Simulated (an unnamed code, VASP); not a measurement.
# C (amorphous carbon) in two plane-wave programs, part 2 of 2

Wanted: the spread between two codes on one cell, functional and k mesh. Of the first pair: The structure shown is the start of the unnamed-code relaxation below; VASP solves that cell, so the two are compared at the walk's first step.

VASP 6.6.1 and the unnamed code.

So far. Step 3 (VASP: single point, LDA, start cell, pair 1): The run ends at a pressure of -18.50 GPa, with forces up to 6.0 eV/Å.

## (6) VASP: single point, LDA, relaxed cell, pair 2

Level of this step: LDA; plane waves and PAW (C) (VASP).

The same cell, functional (in two slightly different forms), mesh and smearing now go to VASP, with its own data sets.

INCAR

```
SYSTEM = C
PREC = Accurate
ENCUT = 600
EDIFF = 1E-06
NELM = 120
ISMEAR = 0
SIGMA = 0.05
LREAL = Auto
ALGO = Normal
GGA = CA
NBANDS = 216
LORBIT = 11
LWAVE = .FALSE.
LCHARG = .FALSE.
ISIF = 2
LASPH = .TRUE.
GGA_COMPAT = .FALSE.
KPAR = 8
```

POSCAR

```
C
1.0
    8.5261170000     -0.0832200000      0.0324050000
   -0.0832200000      9.5615650000     -0.2007330000
    0.0324050000     -0.2007330000      8.8357420000
C
79
Direct
    0.2105900000      0.2871400000      0.4769900000
    0.9059700000      0.9347700000      0.4296400000
    0.7462700000      0.3077500000      0.3081500000
    0.5727700000      0.3273000000      0.5957700000
    0.6798300000      0.1832800000      0.2489400000
    0.1921700000      0.2548700000      0.6352000000
    0.0296000000      0.4704100000      0.9558100000
    0.5721300000      0.4814400000      0.9582200000
    0.4021400000      0.0978900000      0.6119400000
    0.6282500000      0.3545200000      0.0167100000
    0.6340500000      0.9896000000      0.8135600000
    0.4485900000      0.6538300000      0.5238700000
    0.5064100000      0.8923200000      0.8322500000
    0.5515800000      0.5170900000      0.8155100000
    0.0330200000      0.2712400000      0.6672300000
    0.1212500000      0.9292200000      0.0965800000
    0.0365100000      0.8989400000      0.9495300000
    0.9423900000      0.7557300000      0.2247600000
    0.1299500000      0.9416600000      0.8282900000
    0.9113500000      0.6839100000      0.4852500000
    0.4838400000      0.6511400000      0.8018100000
    0.1852800000      0.0725900000      0.8228900000
    0.2735600000      0.5181500000      0.3714200000
    0.6538600000      0.1022000000      0.7189100000
    0.8367000000      0.8517500000      0.6828200000
    0.9420800000      0.3486700000      0.0017600000
    0.6480400000      0.4365100000      0.6988600000
    0.1527000000      0.1796600000      0.3626700000
    0.6289200000      0.9397500000      0.2336000000
    0.1401000000      0.1453400000      0.9730500000
    0.2447800000      0.1209100000      0.2517500000
    0.9070700000      0.2080000000      0.6410700000
    0.6222300000      0.7920000000      0.1840200000
    0.3559700000      0.3572800000      0.1011300000
    0.4146900000      0.5171800000      0.4611800000
    0.0015100000      0.5764300000      0.8673900000
    0.3589500000      0.4958000000      0.1267800000
    0.1771500000      0.0605900000      0.1105400000
    0.9804400000      0.1750800000      0.3411600000
    0.7820900000      0.9085900000      0.8316500000
    0.9380100000      0.5515700000      0.4336300000
    0.5153700000      0.7613300000      0.9113400000
    0.5559000000      0.7225400000      0.0568600000
    0.4517400000      0.8899000000      0.4273800000
    0.8930700000      0.0487400000      0.3226500000
    0.5240700000      0.5692100000      0.0881500000
    0.1681500000      0.6731800000      0.1405300000
    0.1641300000      0.4179900000      0.4114900000
    0.6317600000      0.4226700000      0.3386700000
    0.0206800000      0.2307800000      0.9889700000
    0.8047800000      0.0979300000      0.6417800000
    0.5963000000      0.6944700000      0.2986200000
    0.5309900000      0.4071800000      0.4589700000
    0.9050700000      0.3050600000      0.3429400000
    0.8556900000      0.9631200000      0.5800400000
    0.4996200000      0.7457100000      0.4141100000
    0.0404000000      0.6050000000      0.0328500000
    0.4362600000      0.7103100000      0.6688000000
    0.2661400000      0.1440800000      0.6976100000
    0.8934100000      0.5983500000      0.7450700000
    0.5236400000      0.1927600000      0.1991700000
    0.8826800000      0.7180400000      0.6438000000
    0.6346000000      0.5489500000      0.2343300000
    0.7891600000      0.3983900000      0.0600300000
    0.4192100000      0.9482000000      0.5722500000
    0.2594000000      0.5855800000      0.2201400000
    0.4323600000      0.8577500000      0.6914600000
    0.7450500000      0.0503000000      0.2491800000
    0.5411200000      0.1904800000      0.6346100000
    0.9949400000      0.4298600000      0.3864300000
    0.9118500000      0.7952700000      0.3795600000
    0.7886000000      0.5309100000      0.1447700000
    0.8771000000      0.9053900000      0.9503600000
    0.0947600000      0.8048300000      0.1763400000
    0.9084500000      0.6297100000      0.1417500000
    0.7870100000      0.4976200000      0.7092600000
    0.5021000000      0.2909400000      0.0882500000
    0.4163200000      0.1057500000      0.2640100000
    0.4855100000      0.9781500000      0.3051500000
```

KPOINTS

```
Automatic mesh
0
Gamma
2 2 2
0 0 0
```

The projector-augmented-wave data sets are C (LDA family, release 64).

Run with:

```console
$ mpirun -np 8 vasp_std
```

Log:

```text
[banner, memory and clock lines left out]
running    8 mpi-ranks, on    1 nodes
[...]
[... a notice as in an earlier step ...]

 LDA part: xc-table for (Slater(with rela. corr.)+CA(PZ))
 , standard interpolation
 POSCAR, INCAR and KPOINTS ok, starting setup
[...]
entering main loop
       N       E                     dE             d eps       ncg     rms          rms(c)
DAV:   1     0.139657754362E+04    0.13966E+04   -0.17340E+05  3456   0.153E+03
DAV:   2    -0.632530706042E+03   -0.20291E+04   -0.19219E+04  4296   0.308E+02
DAV:   3    -0.778949510821E+03   -0.14642E+03   -0.14298E+03  4024   0.793E+01
DAV:   4    -0.782823528704E+03   -0.38740E+01   -0.38512E+01  4344   0.137E+01
[...]
DAV:  17    -0.731264020652E+03   -0.14712E-04   -0.48442E-05  3760   0.149E-02    0.117E-02
DAV:  18    -0.731264024295E+03   -0.36431E-05   -0.95042E-06  3944   0.695E-03    0.684E-03
DAV:  19    -0.731264024803E+03   -0.50784E-06   -0.35747E-06  2656   0.372E-03
   1 F= -.73126402E+03 E0= -.73125613E+03  d E =-.157863E-01
```

Hardware: 8 MPI ranks of Intel Xeon Platinum 8488C (Sapphire Rapids), shared host.

OUTCAR, selected parts (step 6):

```text
  FREE ENERGIE OF THE ION-ELECTRON SYSTEM (eV)
  ---------------------------------------------------
  free  energy   TOTEN  =      -731.2640248033 eV

  energy  without entropy=     -731.2482384901  energy(sigma->0) =     -731.25613165

[... 1 part as in an earlier step ...]
```

The run ends at a pressure of 0.35 GPa, with forces up to 0.11 eV/Å.

## (7) Differences

What differs besides the data sets and the points named for the pairs above, as far as they apply: the unnamed code takes its cutoff from its data sets, VASP runs at 600 eV. Total energies have different zeros and are not compared.

Compared:

```csv
quantity,unnamed code,VASP,difference
pressure (GPa),0.00,0.35,-0.34
```

Forces on 7 of the 79 atoms, those with the largest forces and the largest differences (eV/Å; atoms numbered as in POSCAR):

```csv
atom,"unnamed code x, y, z","VASP x, y, z"
C7,"0.003, -0.002, -0.003","0.042, -0.099, -0.008"
C10,"0.003, 0.001, 0.002","0.028, -0.051, -0.016"
C19,"0.010, -0.005, -0.006","0.026, -0.050, -0.054"
C33,"0.002, 0.003, -0.002","0.041, 0.037, -0.024"
C34,"-0.003, 0.000, 0.000","-0.063, -0.030, -0.008"
C36,"-0.003, 0.001, 0.003","-0.003, 0.048, -0.075"
C57,"0.000, -0.001, 0.001","0.045, 0.062, 0.039"
```

The forces differ by 21 meV/Å r.m.s., where the r.m.s. force is 0.005 eV/Å in the unnamed code and 0.023 eV/Å in VASP: the atoms lie near their places of rest in the unnamed code, so a percentage would say little (all taken over all components).

## (8) What came out

| Quantity | Value |
| --- | --- |
| r.m.s. force difference (single point, LDA, start cell, pair 1) | 1.0 % of the r.m.s. force |
| r.m.s. force difference (single point, LDA, relaxed cell, pair 2) | 21 meV/Å |

What this shows: The r.m.s. force difference is 21 meV/Å (single point, LDA, relaxed cell, pair 2), beyond the 12 meV/Å picked in this series as the mark of a large difference. What causes the difference of the single point, LDA, relaxed cell, pair 2 pair stays open here. How closely two codes agree says nothing of how well the functional describes the real material.

[Lines on the potential files, build, host, timing and source positions are cut from VASP's logs without a mark.]

[Logs are printed without paths, hosts, clocks, repeated set-up lines and the standing remarks that a program may print on its own settings, such as how far it seeks lower states.]

[Hosts, paths, dates, database ids (printed as entryN), source tags and the programs' standing remarks are cut or masked in the printed files.]

[VASP runs that did not converge can be left out without a line of their own.]
